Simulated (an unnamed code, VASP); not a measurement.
## Al (Al wire along [110], 4 atoms a period) in two plane-wave programs

Wanted: the spread between two codes on one cell, functional and k mesh. Of the first pair: The structure shown is the start of the unnamed-code relaxation below; VASP solves that cell, so the two are compared at the walk's first step.

Calculated with the unnamed code; plane waves, with VASP 6.6.1 beside it; PBE.

## (1) Set-up

The cell holds 35 atoms: 35 Al. Cell: a = 8.820 Å, b = 11.085 Å, c = 23.166 Å, α = 90.0°, β = 90.0°, γ = 90.0°. Vacuum lies along a and b. The structure's axis is c.

## (2) the unnamed code: relaxation, PBE

The unnamed code runs on its default PAW (the set named soft_2) files.

The two programs are compared at the cell with which this relaxation starts, whose forces are those of its first step.

The input, input.yaml:

```yaml
crystal:
  lattice:
    - [8.82, 0.0, 0.0]
    - [0.0, 11.085, 0.0]
    - [0.0, 0.0, 23.1655037328]
  atoms:
    - { symbol: Al, position: [0.429466501, 0.393168817, 0.0] }
    - { symbol: Al, position: [0.710518016, 0.385559876, 0.055555556] }
    - { symbol: Al, position: [0.570533499, 0.606837236, 0.055555556] }
    - { symbol: Al, position: [0.289481984, 0.614446177, 0.0] }
    - { symbol: Al, position: [0.429466501, 0.393168817, 0.111111111] }
    - { symbol: Al, position: [0.710518016, 0.385559876, 0.166666667] }
    - { symbol: Al, position: [0.570533499, 0.606837236, 0.166666667] }
    - { symbol: Al, position: [0.289481984, 0.614446177, 0.111111111] }
    - { symbol: Al, position: [0.429466501, 0.393168817, 0.222222222] }
    - { symbol: Al, position: [0.710518016, 0.385559876, 0.277777778] }
    - { symbol: Al, position: [0.570533499, 0.606837236, 0.277777778] }
    - { symbol: Al, position: [0.289481984, 0.614446177, 0.222222222] }
    - { symbol: Al, position: [0.429466501, 0.393168817, 0.333333333] }
    - { symbol: Al, position: [0.710518016, 0.385559876, 0.388888889] }
    - { symbol: Al, position: [0.570533499, 0.606837236, 0.388888889] }
    - { symbol: Al, position: [0.289481984, 0.614446177, 0.333333333] }
    - { symbol: Al, position: [0.710518016, 0.385559876, 0.5] }
    - { symbol: Al, position: [0.570533499, 0.606837236, 0.5] }
    - { symbol: Al, position: [0.289481984, 0.614446177, 0.444444444] }
    - { symbol: Al, position: [0.429466501, 0.393168817, 0.555555556] }
    - { symbol: Al, position: [0.710518016, 0.385559876, 0.611111111] }
    - { symbol: Al, position: [0.570533499, 0.606837236, 0.611111111] }
    - { symbol: Al, position: [0.289481984, 0.614446177, 0.555555556] }
    - { symbol: Al, position: [0.429466501, 0.393168817, 0.666666667] }
    - { symbol: Al, position: [0.710518016, 0.385559876, 0.722222222] }
    - { symbol: Al, position: [0.570533499, 0.606837236, 0.722222222] }
    - { symbol: Al, position: [0.289481984, 0.614446177, 0.666666667] }
    - { symbol: Al, position: [0.429466501, 0.393168817, 0.777777778] }
    - { symbol: Al, position: [0.710518016, 0.385559876, 0.833333333] }
    - { symbol: Al, position: [0.570533499, 0.606837236, 0.833333333] }
    - { symbol: Al, position: [0.289481984, 0.614446177, 0.777777778] }
    - { symbol: Al, position: [0.429466501, 0.393168817, 0.888888889] }
    - { symbol: Al, position: [0.710518016, 0.385559876, 0.944444444] }
    - { symbol: Al, position: [0.570533499, 0.606837236, 0.944444444] }
    - { symbol: Al, position: [0.289481984, 0.614446177, 0.888888889] }
kpoints:
  mp_grid: { grid: [1, 1, 2] }
scf:
  occupations: { method: fermi_dirac, width: 0.1 }
hamiltonian:
  xc: pbe
relax:
  constraints:
    - { sites: [0, 1, 2, 3, 4, 5, 6, 7, 8, 9, 10, 11, 23, 24, 25, 26, 27, 28, 29, 30, 31, 32, 33, 34] }
  f_tol: 0.06
  max_steps: 35
basis:
  ecutwfc: "350 eV"
```

The run is started by

```console
$ dft run input.yaml --threads 4 --pin off --max-ram 16384MiB --backend cpu --events-out ev --progress --plain --runs-dir out
```

Numbers of over 12 decimals in the logs are rounded to 6 here.

Log:

```text
Warning: basis.ecutwfc = 350 eV is below the records' recommended 420 eV, and the density's cutoff is lower with it unless basis.ecutrho_ratio is high enough to keep the records' density cutoff: compare with a run at a higher cutoff
Warning: crystal.symmetry: narrowed to the stabiliser of the relax constraints — unitary ops 2 → 1; lowered at sites 9, 10, 20, 21 (the operations that carried what is held of a site onto what its image site leaves free; the constrained walk keeps no symmetry that its constraints do not admit)
Engine: dft, aarch64-unknown-linux-gnu
Pseudopotentials: kind: paw
Pseudopotential: Al, paw, valence charge 3, recommended cutoff 420 eV (normal), Al.paw
Functional definition: PBE
  parameter kappa = 0.804
  parameter beta = 0.066725
  exchange = pbe_x(kappa = kappa, mu = beta*pi^2/3)
  correlation = pbe_c(beta = beta)
Crystal: 35 atoms, lattice volume = 2264.884 Å³
Basis set: ecut = 350 eV, 33769 PW (Γ), exchange–correlation on 108×144×288 points (8 copies of the dense FFT grid, shifted against one another)
Bands: 88, of which v1, the nominal top of the filled ones, is band 53 counted from 1 (52 counted from 0)
Symmetry: 1 space group operations
k-points: 2
Non-local potential: Al, projectors of the file, l = 0: 2, l = 1: 2, l = 2: 1
PAW form: soft (Blöchl's): semilocal exchange-correlation on the pseudo side does not see the compensation charge
PAW one-centre angular grid: Al, 110 points (default); XC on 64 Gauss nodes
Initial density: superposition of atomic densities (neutral atoms: chi_scale 0, normalization atom), corrected by the library's trained network
Initial wavefunctions: pseudopotential atomic-orbital guess
Functional: x = pbe(κ = 0.804, μ = 0.219515), c = pbe(β = 0.066725)
SCF iter   1: F=—  HF=-18787.055275 eV  |F-HF|=—  |Δ(HF+E_count)|=         —  Δρ=2.20e-3  dr2=3.72e-1  ethr=1.77e-3  ⟨swp⟩=9.5  Hψ=1121  notcnv=0
preconditioner: auto → LDOS  [metal: Δε(μ)=0.094 eV  Ē_g=5.388 eV  σ=0.100 eV  W_gap=0.23  n_scr=176 (ndim 8)  ℏωp=8.0 eV  f_vac=0.377  D(μ)=12.70/eV (n_scr^D=42)  β→1.0]
SCF iter   2: F=—  HF=-18787.009073 eV  |F-HF|=—  |Δ(HF+E_count)|=   4.62e-2  Δρ=8.12e-4  dr2=4.24e-2  ethr=3.54e-4  ⟨swp⟩=3.0  Hψ=380  notcnv=0  defer=4
SCF iter   3: F=—  HF=-18787.010029 eV  |F-HF|=—  |Δ(HF+E_count)|=   9.57e-4  Δρ=2.74e-4  dr2=8.05e-3  ethr=4.04e-5  ⟨swp⟩=2.0  Hψ=286  notcnv=0  defer=4
SCF iter   4: F=—  HF=-18787.008527 eV  |F-HF|=—  |Δ(HF+E_count)|=   1.50e-3  Δρ=6.62e-5  dr2=3.78e-4  ethr=7.67e-6  ⟨swp⟩=2.0  Hψ=273  notcnv=0  defer=3
iter 5 did not close the SCF: its close was put off for the readings that it lacked (scf_convergence_deferred on its scf_iter line)
SCF iter   5: F=-18787.008499 eV  HF=-18787.008507 eV  |F-HF|=8.43e-6  |Δ(HF+E_count)|=   1.97e-5  Δρ=1.77e-5  dr2=2.53e-5  ethr=3.60e-7  ⟨swp⟩=2.5  Hψ=304  notcnv=0  defer=3
SCF iter   6: F=-18787.008511 eV  HF=-18787.008511 eV  |F-HF|=1.83e-7  |Δ(HF+E_count)|=   3.43e-6  Δρ=4.42e-6  dr2=1.37e-6  ethr=2.41e-8  ⟨swp⟩=2.0  Hψ=558  notcnv=0
SCF 1 converged in 6 iterations: F = -18787.008511 eV  dr2 = 1.37e-6
  greatest PAW one-centre occupation: 0.492 electrons in one spin orbital (limit 2), on the Al atom at site 19 (counted from 0), in its partial waves of l = 0
relax step   1: F+E_penalty+E_count = -18787.00851058 eV  Δ(F+E_penalty+E_count) = +0.000e0 eV  max|allowed force component| = 4.048e-1 eV/Å  Δτ_max = 0.0000 Å  (6 SCF iters, dr2 threshold 9.00e-5 eV, accepted)
[...]
relax step   4: F+E_penalty+E_count = -18787.09685971 eV  Δ(F+E_penalty+E_count) = -4.388e-3 eV  max|allowed force component| = 9.899e-2 eV/Å  Δτ_max = 0.1659 Å  (8 SCF iters, accepted)
[...]
relax step   5: F+E_penalty+E_count = -18787.10448732 eV  Δ(F+E_penalty+E_count) = -7.628e-3 eV  max|allowed force component| = 2.963e-2 eV/Å  Δτ_max = 0.1196 Å  (5 SCF iters, dr2 threshold 4.15e-6 eV, accepted)
[...]
relax step   6: F+E_penalty+E_count = -18787.10448762 eV  Δ(F+E_penalty+E_count) = -2.987e-7 eV  max|allowed force component| = 2.946e-2 eV/Å  Δτ_max = 0.0000 Å  (4 SCF iters, accepted)
SCF converged after 4 iterations
Free energy (F): -18787.104488 eV
Harris-Foulkes:  -18787.104488 eV  (|F-HF|=5.82e-8)
Internal energy: -18786.691788 eV  (E = F + TS)
E sigma→0 (E₀):  -18786.898138 eV
Entropy (-TS):   -0.412699 eV (-11.791 meV/atom)
Fermi energy:    -1.058334 eV
--- Per-component energies (eV) ---
  E_band       = -482.547111
  E_kinetic    = 708.242403
  E_local      = -4514.113437  (includes V_loc(G=0)·N_el)
  E_nonlocal   = 381.413013
  E_hartree    = 2002.350198
  E_xc         = -1331.577382
  E_vxc        = -932.866397  (∫ρ·V_xc dr)
  E_paw        = -16358.261827  (= ΣΔE_a)
  E_vpaw       = -129.920304  (= ΣTr[D̂ρ^β])
  E_aug_tail   = -0.000194  (compensation charges beyond the density's cutoff)
  E_ewald      = 325.255437
  E_smearing   = -0.412699  (= −TS)
  E_closure    = 0.000000  (closes the sum)
  Σ components = -18787.104488   (vs F -18787.104488, Δ=0.00e0)
--- Forces (eV/Å), atoms counted from 1 ---
  atom   1  Al    -0.04817359    -0.02866699     0.01568529
  atom   2  Al     0.04540081    -0.00801041    -0.00831361
  atom   3  Al     0.07964609     0.03768882     0.13417886
  atom   4  Al    -0.04387708     0.01293674    -0.00708632
  atom   5  Al    -0.05723421    -0.04173933     0.00332558
  atom   6  Al     0.05975462    -0.07289833    -0.09486728
  atom   7  Al    -0.00204980     0.07860055     0.02254799
  atom   8  Al    -0.02611147    -0.00958686    -0.00497591
  atom   9  Al     0.01663786    -0.04284199     0.32478015
  atom  10  Al     0.07421314    -0.05925848     0.09024251
  atom  11  Al    -0.07513919     0.09160907     0.07598856
  atom  12  Al    -0.06349826     0.04675605     0.09489806
  atom  13  Al     0.00552421    -0.00137079    -0.00738964
  atom  14  Al    -0.00230446    -0.00221379    -0.00184959
  atom  15  Al    -0.00808525    -0.01439929     0.01010530
  atom  16  Al     0.00369298     0.00553704     0.02671701
  atom  17  Al    -0.00398816    -0.00111917    -0.00474039
  atom  18  Al    -0.00795133    -0.00844758    -0.00248266
  atom  19  Al     0.00851787    -0.00235145     0.00075013
  atom  20  Al     0.00328033    -0.00289900     0.00718629
  atom  21  Al     0.00035275     0.00409420    -0.00359241
  atom  22  Al    -0.00692230    -0.00652869    -0.01424534
  atom  23  Al     0.00399258     0.00388387    -0.02946387
  atom  24  Al     0.06839322    -0.01328719    -0.34457462
[...]
atom  28  Al    -0.05821460    -0.04571795    -0.00490016
  atom  29  Al     0.04319233    -0.00537742     0.00794900
  atom  30  Al     0.08533297     0.03723902    -0.13709856
  atom  31  Al    -0.02743350    -0.00659961     0.00021935
  atom  32  Al    -0.04945915    -0.03311892    -0.01278300
  atom  33  Al     0.02289603    -0.03944446     0.00020786
  atom  34  Al     0.04259029     0.05341510     0.00025523
  atom  35  Al    -0.04484388     0.01360555     0.00779602
  max |Σ_I F_I| component: 1.94e-4 eV/Å
--- Relaxed structure (6 steps of the walk, 6 accepted, 0 SCFs on fresh bases) ---
  F+E_penalty+E_count = -18787.10448762 eV   max|allowed force component| = 2.946e-2 eV/Å
  atoms:
    - { symbol: Al, position: [0.429466501, 0.393169, -4.28571232074277e-11] }
    - { symbol: Al, position: [0.710518016, 0.385559876, 0.055556] }
    - { symbol: Al, position: [0.570533499, 0.606837, 0.055556] }
    - { symbol: Al, position: [0.289481984, 0.614446177, -4.28571232074277e-11] }
    - { symbol: Al, position: [0.429466501, 0.393169, 0.111111] }
    - { symbol: Al, position: [0.710518016, 0.385559876, 0.166667] }
    - { symbol: Al, position: [0.570533499, 0.606837, 0.166667] }
    - { symbol: Al, position: [0.289481984, 0.614446177, 0.111111] }
    - { symbol: Al, position: [0.429466501, 0.393169, 0.222222] }
    - { symbol: Al, position: [0.710518016, 0.385559876, 0.277778] }
    - { symbol: Al, position: [0.570533499, 0.606837, 0.277778] }
    - { symbol: Al, position: [0.289481984, 0.614446177, 0.222222] }
    - { symbol: Al, position: [0.427682, 0.388812, 0.336235] }
    - { symbol: Al, position: [0.699212, 0.373020, 0.388657] }
    - { symbol: Al, position: [0.559839, 0.594675, 0.388488] }
    - { symbol: Al, position: [0.277072, 0.599704, 0.333252] }
    - { symbol: Al, position: [0.698163, 0.375265, 0.499314] }
    - { symbol: Al, position: [0.559185, 0.597048, 0.500346] }
    - { symbol: Al, position: [0.286483, 0.636291, 0.444260] }
    - { symbol: Al, position: [0.428136, 0.391520, 0.552714] }
    - { symbol: Al, position: [0.712588, 0.390555, 0.610290] }
    - { symbol: Al, position: [0.566551, 0.613184, 0.610706] }
    - { symbol: Al, position: [0.274973, 0.601139, 0.555370] }
    - { symbol: Al, position: [0.429466501, 0.393169, 0.666667] }
[...]
- { symbol: Al, position: [0.429466501, 0.393169, 0.777778] }
    - { symbol: Al, position: [0.710518016, 0.385559876, 0.833333] }
    - { symbol: Al, position: [0.570533499, 0.606837, 0.833333] }
    - { symbol: Al, position: [0.289481984, 0.614446177, 0.777778] }
    - { symbol: Al, position: [0.429466501, 0.393169, 0.888889] }
    - { symbol: Al, position: [0.710518016, 0.385559876, 0.944444] }
    - { symbol: Al, position: [0.570533499, 0.606837, 0.944444] }
    - { symbol: Al, position: [0.289481984, 0.614446177, 0.888889] }
```

The job ended after 32 s (4 threads of Arm Neoverse V1, shared host; peak memory 2.1 GiB).

## (3) VASP: single point, PBE, start cell, pair 1

The same cell, functional, mesh and smearing now go to VASP, with its own data sets.

Lines of VASP's logs that name or quote its potential files are left out.

The input, INCAR:

```
SYSTEM = Al
PREC = Accurate
ENCUT = 400
EDIFF = 1E-06
NELM = 120
ISMEAR = -1
SIGMA = 0.1
LREAL = Auto
ALGO = Normal
GGA = PE
NBANDS = 80
LORBIT = 11
LWAVE = .FALSE.
LCHARG = .FALSE.
ISIF = 2
LASPH = .TRUE.
GGA_COMPAT = .FALSE.
KPAR = 2
```

The input, POSCAR:

```
Al
1.0
    8.8200000000      0.0000000000      0.0000000000
    0.0000000000     11.0850000000      0.0000000000
    0.0000000000      0.0000000000     23.1655037328
Al
35
Direct
    0.4294665533      0.3931687866      0.0000000000
    0.7105180272      0.3855598557      0.0555555585
    0.5705334467      0.6068372576      0.0555555585
    0.2894819728      0.6144461885      0.0000000000
    0.4294665533      0.3931687866      0.1111111172
    0.7105180272      0.3855598557      0.1666666542
    0.5705334467      0.6068372576      0.1666666542
    0.2894819728      0.6144461885      0.1111111172
    0.4294665533      0.3931687866      0.2222222344
    0.7105180272      0.3855598557      0.2777777713
    0.5705334467      0.6068372576      0.2777777713
    0.2894819728      0.6144461885      0.2222222344
    0.4294665533      0.3931687866      0.3333333516
    0.7105180272      0.3855598557      0.3888888885
    0.5705334467      0.6068372576      0.3888888885
    0.2894819728      0.6144461885      0.3333333516
    0.7105180272      0.3855598557      0.5000000058
    0.5705334467      0.6068372576      0.5000000058
    0.2894819728      0.6144461885      0.4444444472
    0.4294665533      0.3931687866      0.5555555428
    0.7105180272      0.3855598557      0.6111111229
    0.5705334467      0.6068372576      0.6111111229
    0.2894819728      0.6144461885      0.5555555428
    0.4294665533      0.3931687866      0.6666666600
    0.7105180272      0.3855598557      0.7222222401
    0.5705334467      0.6068372576      0.7222222401
    0.2894819728      0.6144461885      0.6666666600
    0.4294665533      0.3931687866      0.7777777772
    0.7105180272      0.3855598557      0.8333333357
    0.5705334467      0.6068372576      0.8333333357
    0.2894819728      0.6144461885      0.7777777772
    0.4294665533      0.3931687866      0.8888888943
    0.7105180272      0.3855598557      0.9444444472
    0.5705334467      0.6068372576      0.9444444472
    0.2894819728      0.6144461885      0.8888888943
```

The input, KPOINTS:

```
Automatic mesh
0
Gamma
1 1 2
0 0 0
```

The projector-augmented-wave data sets are Al (PBE family, release 64).

The run is started by

```console
$ mpirun -np 4 vasp_std
```

Log:

```text
[banner, memory and clock lines left out]
running    4 mpi-ranks, on    1 nodes
[...]
LDA part: xc-table for (Slater+PW92), standard interpolation
 POSCAR, INCAR and KPOINTS ok, starting setup
[...]
entering main loop
       N       E                     dE             d eps       ncg     rms          rms(c)
DAV:   1     0.284931543531E+03    0.28493E+03   -0.24764E+04   320   0.714E+02
DAV:   2    -0.884529686722E+02   -0.37338E+03   -0.35916E+03   408   0.126E+02
DAV:   3    -0.113921373853E+03   -0.25468E+02   -0.24819E+02   392   0.327E+01
DAV:   4    -0.115017619551E+03   -0.10962E+01   -0.10922E+01   488   0.810E+00
[...]
DAV:  18    -0.105768231763E+03   -0.17558E-04   -0.11619E-05   368   0.797E-03    0.287E-03
DAV:  19    -0.105768235581E+03   -0.38186E-05   -0.36983E-06   320   0.443E-03    0.165E-03
DAV:  20    -0.105768235836E+03   -0.25437E-06   -0.57103E-07   224   0.233E-03
   1 F= -.10576824E+03 E0= -.10555469E+03  d E =-.427098E+00
```

From OUTCAR (step 3):

```text
  Total       -7.7131269     -0.2162913     -8.0965114     -0.2675541      0.0000000      0.0000000
  in kB       -5.4562596     -0.1530043     -5.7274655     -0.1892676      0.0000000      0.0000000
  external PRESSURE =      -3.7789098 kB  Pullay stress =       0.0000000 kB

 POSITION                                       TOTAL-FORCE (eV/Angst)
 -----------------------------------------------------------------------------------
      3.78790      4.35828      0.00000        -0.057704     -0.021782      0.015916
      6.26677      4.27393      1.28697         0.053467     -0.008389      0.008794
      5.03210      6.72679      1.28697         0.083011      0.043951      0.136261
      2.55323      6.81114      0.00000        -0.053151     -0.002559     -0.001325
      3.78790      4.35828      2.57395        -0.062131     -0.053600     -0.007888
      6.26677      4.27393      3.86092         0.055458     -0.059033     -0.118500
      5.03210      6.72679      3.86092         0.026525      0.076100      0.022933
      2.55323      6.81114      2.57395        -0.022467     -0.022483     -0.017605
      3.78790      4.35828      5.14789         0.022528     -0.055730      0.075198
      6.26677      4.27393      6.43486         0.098617     -0.036411      0.048656
      5.03210      6.72679      6.43486         0.054500      0.059234      0.017757
      2.55323      6.81114      5.14789        -0.063719      0.038675      0.114427
      3.78790      4.35828      7.72184         0.107239      0.151449      0.399663
      6.26677      4.27393      9.00881        -0.187524      0.025332     -0.105185
[...]
-----------------------------------------------------------------------------------
    total drift:                               -0.001289      0.000072      0.000014

  FREE ENERGIE OF THE ION-ELECTRON SYSTEM (eV)
  ---------------------------------------------------
  free  energy   TOTEN  =      -105.7682358355 eV

  energy  without entropy=     -105.3411378715  energy(sigma->0) =     -105.55468685

[... 3 further parts left out ...]
[key lines of the parts left out:]
E-fermi :  -1.0489
```

## (4) Side by side

Known differences besides the potentials themselves: the cutoff is 350 eV in the unnamed code and 400 eV in VASP (PREC = Accurate, projectors in real space); the unnamed code's log warns that its cutoff lies below the recommended one. Total energies have different zeros and are not compared.

Forces on 8 of the 35 atoms, those with the largest forces and the largest differences (eV/Å; atoms numbered as in POSCAR):

```
atom         unnamed x, y, z            VASP x, y, z
 Al3     0.082, 0.047, 0.135     0.083, 0.044, 0.136
 Al5  -0.061, -0.057, -0.009  -0.062, -0.054, -0.008
Al13     0.108, 0.148, 0.405     0.107, 0.151, 0.400
Al14   -0.187, 0.024, -0.107   -0.188, 0.025, -0.105
Al17    -0.187, 0.024, 0.107    -0.188, 0.025, 0.105
Al18   -0.078, -0.101, 0.098   -0.078, -0.104, 0.098
Al20    0.108, 0.148, -0.405    0.107, 0.151, -0.400
Al30    0.082, 0.047, -0.135    0.083, 0.044, -0.136
```

The forces differ by 1.8 meV/Å r.m.s., which is 2.0 % of the r.m.s. force of 0.089 eV/Å (both taken over all components).

## (5) the unnamed code: relaxation, PBE

This run makes the geometry at which the two programs are then compared.

The structure compared here is the end of the unnamed-code relaxation.

This is the run of step 2 again, met here at its other cell.

[end of part 1 of 2]

[Lines on the potential files, build, host, timing and source positions are cut from VASP's logs without a mark.]

[Logs are printed without paths, hosts, clocks, repeated set-up lines and the standing remarks that a program may print on its own settings, such as how far it seeks lower states.]

[Hosts, paths, dates, database ids (printed as entryN), source tags and the programs' standing remarks are cut or masked in the printed files.]

[VASP runs that did not converge can be left out without a line of their own.]
